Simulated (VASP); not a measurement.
# TeWSe in VASP: a series of runs

One slab, TeWSe, is run at these levels: PBE+D3(BJ); tasks: single point.

All numbers are computed with VASP 6.6.1; they aren't measurements. Logs are shortened: lines on timing, memory, paths and dates and some standing lists are left out, and cuts for length are marked.

## Step 1: The slab as given

The cell holds a slab with vacuum, 3 atoms: a = 3.396 Å, b = 3.396 Å, c = 32.000 Å, α = 90.00°, β = 90.00°, γ = 120.00°.

The cell was built by a generator and needn't be a form met in nature.

## Step 2: Single point, PBE+D3(BJ)

The input, INCAR:

```
PREC     = Accurate       # precision mode
ENCUT    = 520            # plane-wave cutoff, eV
EDIFF    = 1E-6           # SCF threshold, eV
ISMEAR   = 0              # smearing method
SIGMA    = 0.1            # smearing width, eV
LREAL    = False          # projectors in reciprocal space
LASPH    = True           # aspherical terms in the spheres
NELM     = 100            # most SCF steps
ALGO     = Normal         # electronic algorithm
ISIF     = 2              # what is computed and relaxed
LWAVE    = False          # write WAVECAR
LCHARG   = False          # write CHGCAR
LDIPOL   = True         
IDIPOL   = 3            
DIPOL    = 0.5 0.5 0.500
GGA      = PE             # functional
IVDW     = 12             # dispersion correction
NBANDS   = 20             # bands
```

The input, KPOINTS:

```
Automatic mesh
0
Gamma
  6 6 1
```

The input, POSCAR:

```
TeWSe
1.0
    3.3961144824      0.0000000000      0.0000000000
   -1.6980572412      2.9411214159      0.0000000000
    0.0000000000      0.0000000000     32.0000000000
W Se Te
1 1 1
Direct
    0.0000000000      0.0000000000      0.5026037309
    0.3333333333      0.6666666667      0.5535833046
    0.3333333333      0.6666666667      0.4438129645
```

Potentials or basis: VASP PAW PBE potentials, release 64 (W_sv, Se, Te).

Command:

```sh
$ cat potpaw_PBE.64/W_sv/POTCAR potpaw_PBE.64/Se/POTCAR potpaw_PBE.64/Te/POTCAR > POTCAR
$ mpirun -np 1 vasp_std > vasp.out
```

OUTCAR:

```text
PREC = Accurate
   ENCUT = 520
   EDIFF = 1E-6
   ISMEAR = 0
   LREAL = False
   LASPH = True
   NELM = 100
   ISIF = 2
   GGA = PE
   IVDW = 12
 IVDW          = 12

 ion  position               nearest neighbor table
   1  0.000  0.000  0.503-   2 2.55   2 2.55   2 2.55   3 2.72   3 2.72   3 2.72
   2  0.333  0.667  0.554-   1 2.55   1 2.55   1 2.55
   3  0.333  0.667  0.444-   1 2.72   1 2.72   1 2.72

  LATTYP: Found a hexagonal cell.
 ALAT       =     3.3961144824
 C/A-ratio  =     9.4225327697

  Lattice vectors:

 A1 = (   3.3961144824,   0.0000000000,   0.0000000000)
 A2 = (  -1.6980572412,   2.9411214159,   0.0000000000)
 A3 = (   0.0000000000,   0.0000000000,  32.0000000000)

Analysis of symmetry for initial positions (statically):
=====================================================================
 Subroutine PRICEL returns:
 Original cell was already a primitive cell.

 Routine SETGRP: Setting up the symmetry group for a
 hexagonal supercell.

 Subroutine GETGRP returns: Found  6 space group operations
 (whereof  6 operations were pure point group operations)
 out of a pool of 24 trial point group operations.

The static configuration has the point symmetry C_3v.

Analysis of symmetry for dynamics (positions and initial velocities):
=====================================================================
 Subroutine PRICEL returns:
 Original cell was already a primitive cell.

 Routine SETGRP: Setting up the symmetry group for a
 hexagonal supercell.

 Subroutine GETGRP returns: Found  6 space group operations
 (whereof  6 operations were pure point group operations)
 out of a pool of 24 trial point group operations.

The dynamic configuration has the point symmetry C_3v.

 Subroutine INISYM returns: Found  6 space group operations
 (whereof  6 operations are pure point group operations),
 and found     1 'primitive' translations

----------------------------------------------------------------------------------------

                                     Primitive cell

  volume of cell :     319.6283

  direct lattice vectors                    reciprocal lattice vectors
     3.396114482  0.000000000  0.000000000     0.294454149  0.170003182  0.000000000
    -1.698057241  2.941121416  0.000000000     0.000000000  0.340006364  0.000000000
     0.000000000  0.000000000 32.000000000     0.000000000  0.000000000  0.031250000

  length of vectors
     3.396114482  3.396114482 32.000000000     0.340006364  0.340006364  0.031250000

  position of ions in fractional coordinates (direct lattice)
     0.000000000  0.000000000  0.502603731
     0.333333333  0.666666667  0.553583305
     0.333333333  0.666666667  0.443812964

  ion indices of the primitive-cell ions
   primitive index   ion index
                 1           1
                 2           2
                 3           3

----------------------------------------------------------------------------------------

 KPOINTS: Automatic mesh

Automatic generation of k-mesh.
 Grid dimensions read from file:
 generate k-points for:    6    6    1

 Generating k-lattice:

  Cartesian coordinates                     Fractional coordinates (reciprocal lattice)
     0.049075692  0.028333864  0.000000000     0.166666667  0.000000000  0.000000000
     0.000000000  0.056667727  0.000000000     0.000000000  0.166666667  0.000000000
     0.000000000  0.000000000  0.031250000     0.000000000  0.000000000  1.000000000

  Length of vectors
     0.056667727  0.056667727  0.031250000

  Shift w.r.t. Gamma in fractional coordinates (k-lattice)
     0.000000000  0.000000000  0.000000000

 Subroutine IBZKPT returns following result:
 ===========================================

 Found      7 irreducible k-points:

 Following reciprocal coordinates:
            Coordinates               Weight
  0.000000  0.000000  0.000000      1.000000
  0.166667  0.000000  0.000000      6.000000
  0.333333  0.000000  0.000000      6.000000
  0.500000  0.000000  0.000000      3.000000
  0.166667  0.166667  0.000000      6.000000
  0.333333  0.166667  0.000000     12.000000
  0.333333  0.333333  0.000000      2.000000
   k-points           NKPTS =      7   k-points in BZ     NKDIM =      7   number of bands    NBANDS=     20
   number of dos      NEDOS =    301   number of ions     NIONS =      3
   total plane-waves  NPLWV = 188160
   dimension x,y,z NGX =    28 NGY =   28 NGZ =  240
   dimension x,y,z NGXF=    56 NGYF=   56 NGZF=  480
   ions per type =               1   1   1
   NGX,Y,Z   is equivalent  to a cutoff of  13.71, 13.71, 12.47 a.u.
   NGXF,Y,Z  is equivalent  to a cutoff of  27.41, 27.41, 24.94 a.u.
 SYSTEM =  unknown system
   PREC   = accura    normal or accurate (medium, high low for compatibility)
   ISTART =      0    job   : 0-new  1-cont  2-samecut
   ICHARG =      2    charge: 1-file 2-atom 10-const
   ISPIN  =      1    spin polarized calculation?
   LNONCOLLINEAR =      F non collinear calculations
   LSORBIT =      F    spin-orbit coupling
   LASPH  =      T    aspherical Exc in radial PAW
   ENCUT  =  520.0 eV  38.22 Ry    6.18 a.u.   6.31  6.31 59.50*2*pi/ulx,y,z
   NELM   =    100;   NELMIN=  2; NELMDL= -5     # of ELM steps
   EDIFF  = 0.1E-05   stopping-criterion for ELM
   LREAL  =      F    real-space projection
   EDIFFG = 0.1E-04   stopping-criterion for IOM
   NSW    =      0    number of steps for IOM
   IBRION =     -1    ionic relax: 0-MD 1-quasi-New 2-CG
   NFREE  =      0    steps in history (QN), initial steepest desc. (CG)
   ISIF   =      2    stress and relaxation
   ISYM   =      2    0-nonsym 1-usesym 2-fastsym
   POTIM  = 0.5000    time-step for ionic-motion
   TEBEG  =    0.0;   TEEND  =   0.0 temperature during run
   PSTRESS=    0.0 pullay stress
   NELECT =      26.0000    total number of electrons
   NUPDOWN=      -1.0000    fix difference up-down
   EMIN   =  10.00;   EMAX   =-10.00  energy-range for DOS
   EFERMI =   0.00;   METHOD = LEGACY
   ISMEAR =     0;   SIGMA  =   0.10  broadening in eV -4-tet -1-fermi 0-gaus
   EFERMI_NEDOS =   21; number of points for ismear=-14 and -15
   IALGO  =     38    algorithm
   IMIX   =      4    mixing-type and parameters
     AMIX     =   0.40;   BMIX     =  1.00
     AMIX_MAG =   1.60;   BMIX_MAG =  1.00
  volume/ion in A,a.u.               =     106.54       718.99
  Fermi-wavevector in a.u.,A,eV,Ry     =   0.709334  1.340447  6.845838  0.503155
  Thomas-Fermi vector in A             =   1.795888
   LORBIT       =      0    0 simple, 1 ext, 2 COOP (PROOUT), +10 PAW based schemes
   GGA     = PE    functional components
   LHFCALC =     F    Hartree Fock is set to
   AEXX    =    0.0000 exact exchange contribution
   IVDW    =    12    specifies the selected vdW correction
   LEPSILON=     F    determine dielectric tensor
   LRPA    =     F    only Hartree local field effects (RPA)
 non-spin polarized calculation
 Gauss-broadening in eV      SIGMA  =   0.10
  energy-cutoff  :      520.00
  volume of cell :      319.63
 maximum number of plane-waves:      8651
 NGX is ok and might be reduce to    28
   NGX = 13   NGY = 13   NGZ =119

 number of electron      26.0000000 magnetization

 dipolmoment           0.000000      0.000000      0.038001 electrons x Angstroem

 Free energy of the ion-electron system (eV)
  ---------------------------------------------------
  ext. energy  EPLUGINS =         0.00000000
  ---------------------------------------------------
  free energy    TOTEN  =       -20.42550822 eV

  energy without entropy =      -20.42550822  energy(sigma->0) =      -20.42550822

 E-fermi :  -1.8679     XC(G=0):  -2.6209

 val. band max:       -2.3780656600   @ k =   0.3333   0.3333   0.0000
 cond. band min:      -0.8997267280   @ k =   0.3333   0.3333   0.0000
 fundamental gap:      1.4783389320
 Fermi energy:        -1.8679339126

 k-point     1 :       0.0000    0.0000    0.0000
  band No.  band energies     occupation
      1     -76.2940      2.00000
      2     -40.5382      2.00000
      3     -40.4309      2.00000
      4     -40.4309      2.00000
      5     -16.4738      2.00000
      6     -15.0089      2.00000
      7      -8.2874      2.00000
      8      -4.7099      2.00000
      9      -4.5208      2.00000
     10      -4.5208      2.00000
     11      -3.1591      2.00000
     12      -3.1591      2.00000
     13      -2.6631      2.00000
     14       0.5459      0.00000
     15       0.5459      0.00000
     16       1.3696      0.00000
     17       1.3696      0.00000
     18       1.4676      0.00000
     19       2.2505      0.00000
     20       2.4049      0.00000

 k-point     2 :       0.1667    0.0000    0.0000
  band No.  band energies     occupation
      1     -76.2924      2.00000
      2     -40.5303      2.00000
      3     -40.4718      2.00000
      4     -40.4406      2.00000
      5     -16.1266      2.00000
      6     -14.7058      2.00000
      7      -7.8058      2.00000
      8      -5.6087      2.00000
      9      -4.9187      2.00000
     10      -4.3774      2.00000
     11      -3.6423      2.00000
     12      -3.4880      2.00000
     13      -2.8047      2.00000
     14      -0.2545      0.00000
     15       0.1875      0.00000
     16       0.4178      0.00000
     17       1.3443      0.00000
     18       2.0592      0.00000
     19       2.8152      0.00000
     20       2.9384      0.00000

 k-point     3 :       0.3333    0.0000    0.0000
  band No.  band energies     occupation
      1     -76.2892      2.00000
      2     -40.5528      2.00000
      3     -40.5145      2.00000
      4     -40.4600      2.00000
      5     -15.3678      2.00000
      6     -13.8415      2.00000
      7      -7.4862      2.00000
      8      -6.6303      2.00000
      9      -6.4092      2.00000
     10      -4.7938      2.00000
     11      -4.2691      2.00000
     12      -3.4591      2.00000
     13      -3.1503      2.00000
     14      -0.5837      0.00000
     15      -0.1589      0.00000
     16       0.7812      0.00000
     17       1.7627      0.00000
     18       2.9498      0.00000
     19       3.4807      0.00000
     20       4.0524      0.00000

 k-point     4 :       0.5000    0.0000    0.0000
  band No.  band energies     occupation
      1     -76.2876      2.00000
      2     -40.5927      2.00000
      3     -40.5066      2.00000
      4     -40.4696      2.00000
      5     -14.9522      2.00000
      6     -13.1113      2.00000
      7      -8.5869      2.00000
      8      -7.3533      2.00000
      9      -6.2195      2.00000
     10      -5.0796      2.00000
     11      -4.3805      2.00000
     12      -3.2928      2.00000
     13      -2.8889      2.00000
     14      -0.1654      0.00000
     15      -0.0482      0.00000
     16       0.8966      0.00000
     17       1.7450      0.00000
     18       1.8671      0.00000
     19       4.0641      0.00000
     20       4.3702      0.00000

 k-point     5 :       0.1667    0.1667    0.0000
  band No.  band energies     occupation
      1     -76.2900      2.00000
      2     -40.5252      2.00000
      3     -40.5183      2.00000
      4     -40.4628      2.00000
      5     -15.5684      2.00000
      6     -14.1108      2.00000
      7      -7.0526      2.00000
      8      -6.6099      2.00000
      9      -5.6845      2.00000
     10      -5.2985      2.00000
     11      -4.1356      2.00000
     12      -3.6871      2.00000
     13      -2.8608      2.00000
     14      -0.8954      0.00000
     15      -0.0918      0.00000
     16       0.1555      0.00000
     17       1.6169      0.00000
     18       3.0022      0.00000
     19       3.7621      0.00000
     20       3.8603      0.00000

 k-point     6 :       0.3333    0.1667    0.0000
  band No.  band energies     occupation
      1     -76.2877      2.00000
      2     -40.5725      2.00000
      3     -40.5066      2.00000
      4     -40.4902      2.00000
      5     -14.9634      2.00000
      6     -13.1647      2.00000
      7      -7.9488      2.00000
      8      -7.1140      2.00000
      9      -6.1609      2.00000
     10      -5.4976      2.00000
     11      -4.8648      2.00000
     12      -4.2097      2.00000
     13      -2.7378      2.00000
     14      -0.4985      0.00000
     15       0.0803      0.00000
     16       0.6148      0.00000
     17       1.6326      0.00000
     18       2.6600      0.00000
     19       4.3933      0.00000
     20       5.0808      0.00000

 k-point     7 :       0.3333    0.3333    0.0000
  band No.  band energies     occupation
      1     -76.2868      2.00000
      2     -40.5524      2.00000
      3     -40.5355      2.00000
      4     -40.5026      2.00000
      5     -14.7585      2.00000
      6     -12.7354      2.00000
      7      -7.5303      2.00000
      8      -7.4433      2.00000
      9      -6.6043      2.00000
     10      -5.7849      2.00000
     11      -5.6621      2.00000
     12      -4.4525      2.00000
     13      -2.3781      2.00000
     14      -0.8997      0.00000
     15       0.0116      0.00000
     16       0.9085      0.00000
     17       2.3383      0.00000
     18       2.4338      0.00000
     19       3.4596      0.00000
     20       5.7220      0.00000

------------------------ aborting loop because EDIFF is reached ----------------------------------------

 vacuum level on the upper side and lower side of the slab       (xc-potential included)         0.331        -0.346

 Edisp (eV)   -1.09062

 E8    (eV) :    -0.5326

  FORCE on cell =-STRESS in cart. coord.  units (eV):
  Direction    XX          YY          ZZ          XY          YZ          ZX
  --------------------------------------------------------------------------------------
  -------------------------------------------------------------------------------------
  Total       0.05072     0.05072     0.09551    -0.00000     0.00000     0.00000
  in kB       0.25425     0.25425     0.47874    -0.00000     0.00000     0.00000
  external pressure =        0.33 kB  Pullay stress =        0.00 kB

 VOLUME and BASIS-vectors are now :
 -----------------------------------------------------------------------------
  energy-cutoff  :      520.00
  volume of cell :      319.63
      direct lattice vectors                 reciprocal lattice vectors
     3.396114482  0.000000000  0.000000000     0.294454149  0.170003182  0.000000000
    -1.698057241  2.941121416  0.000000000     0.000000000  0.340006364  0.000000000
     0.000000000  0.000000000 32.000000000     0.000000000  0.000000000  0.031250000

 POSITION                                       TOTAL-FORCE (eV/Angst)
 -----------------------------------------------------------------------------------
      0.00000      0.00000     16.08332         0.000000      0.000000     -0.019425
     -0.00000      1.96075     17.71467         0.000000     -0.000000      0.041333
     -0.00000      1.96075     14.20201        -0.000000      0.000000     -0.021907
 -----------------------------------------------------------------------------------
    total drift:                                0.000000     -0.000000      0.000238

  FREE ENERGIE OF THE ION-ELECTRON SYSTEM (eV)
  ---------------------------------------------------
  free  energy   TOTEN  =       -21.5161241637 eV

  energy  without entropy=      -21.5161241637  energy(sigma->0) =      -21.51612416

 vacuum level on the upper side and lower side of the slab         2.864         2.176
```

It took 100 s on 1 thread of Intel Xeon Platinum 8488C (Sapphire Rapids), shared host; peak memory 0.47 GiB.

What came out:

```
Free energy                : -21.5161 eV
Largest force              : 0.041 eV/Å
Band gap on the k mesh     : 1.48 eV, direct
Dispersion energy per atom : -0.364 eV
```

Forces in eV/Å, atoms in the order of the input:
```
W    0.000  0.000 -0.019
Se   0.000  0.000  0.041
Te   0.000  0.000 -0.022
```

Levels at points of the mesh, in eV from the valence-band top:
```
           k point  band 9  band 10  band 11  band 12  band 13  band 14  band 15  band 16  band 17  band 18
(0.00, 0.00, 0.00)   -2.14    -2.14    -0.78    -0.78    -0.29     2.92     2.92     3.75     3.75     3.85
(0.50, 0.00, 0.00)   -3.84    -2.70    -2.00    -0.91    -0.51     2.21     2.33     3.27     4.12     4.25
```

Caveat: spin-orbit coupling is left out, which moves the levels of the heavy elements.

## Step 3: Single point, PBE+D3(BJ)

This run uses another cell than the first one, of 130.27 Å³/atom, 1.223 times its volume.

The input, INCAR:

```
PREC = Accurate
ENCUT = 520
EDIFF = 1E-6
ISMEAR = 0
SIGMA = 0.1
LREAL = F
LASPH = T
NELM = 60
ALGO = Fast
ISIF = 2
LWAVE = F
LCHARG = F
LDIPOL = T
IDIPOL = 3
DIPOL = 0.5 0.5 0.500
GGA = PE
IVDW = 12
NBANDS = 20
```

The input, KPOINTS:

```
regular mesh
0
Gamma
  6 6 1
```

The input, POSCAR:

```
TeWSe
1.0
    3.7552347200      0.0000000000      0.0000000000
   -1.8776173600      3.2521286647      0.0000000000
    0.0000000000      0.0000000000     32.0000000000
W Se Te
1 1 1
Direct
    0.0000000000      0.0000000000      0.5000000000
    0.3333333333      0.6666666667      0.5550858780
    0.3333333333      0.6666666667      0.4449141220
```

Potentials or basis: VASP PAW PBE potentials, release 64 (W_sv, Se, Te).

Command:

```sh
$ cat potpaw_PBE.64/W_sv/POTCAR potpaw_PBE.64/Se/POTCAR potpaw_PBE.64/Te/POTCAR > POTCAR
$ mpirun -np 1 vasp_std > vasp.out
```

Run time: 1.8 min. Hardware: 1 thread of Intel Xeon Platinum 8488C (Sapphire Rapids), shared host; peak memory 0.47 GiB.

Results (log left out):

| Item | Value |
| --- | --- |
| Free energy | -20.5755 eV |
| Largest force | 2.403 eV/Å |
| Band gap on the k mesh | 0.69 eV, indirect (least direct gap 0.74 eV) |
| Dispersion energy per atom | -0.329 eV |

Forces on the atoms (eV/Å):
```
W    0.000  0.000  1.812
Se   0.000  0.000 -2.403
Te   0.000  0.000  0.592
```

Levels at points of the mesh, in eV from the valence-band top:
| k point | band 11 | band 12 | band 13 | band 14 | band 15 | band 16 |
| --- | --- | --- | --- | --- | --- | --- |
| (0.00, 0.00, 0.00) | -1.22 | -1.22 | 0.00 | 1.81 | 1.81 | 2.78 |
| (0.50, 0.00, 0.00) | -1.46 | -1.12 | -0.65 | 1.28 | 1.47 | 2.87 |

Caveat: spin-orbit coupling is left out, which moves the levels of the heavy elements. As with any semilocal functional, this PBE gap is likely too small.
